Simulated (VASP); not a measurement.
All values below come from PBEsol GGA, VASP's PBE PAW potentials (set 64) (plane waves; VASP).

Gaps are without spin-orbit coupling.

```json
{
  "volume_per_atom": "26.17 Å³/atom",
  "band gap (over mesh and band path)": "2.52 eV",
  "smallest direct gap (over mesh and band path)": "2.52 eV",
  "hill_bulk_modulus": "47.8 GPa",
  "hill_shear_modulus": "15.1 GPa"
}
```

Task: Which relaxed crystal gives these values?
(A) Mg4Te3S, Pmm2 (25)
(B) GeSe, Pnma (62)
(C) AlGa3N4, P-43m (215)
(D) MgSe, F-43m (216)

Result: D, MgSe, F-43m (216)
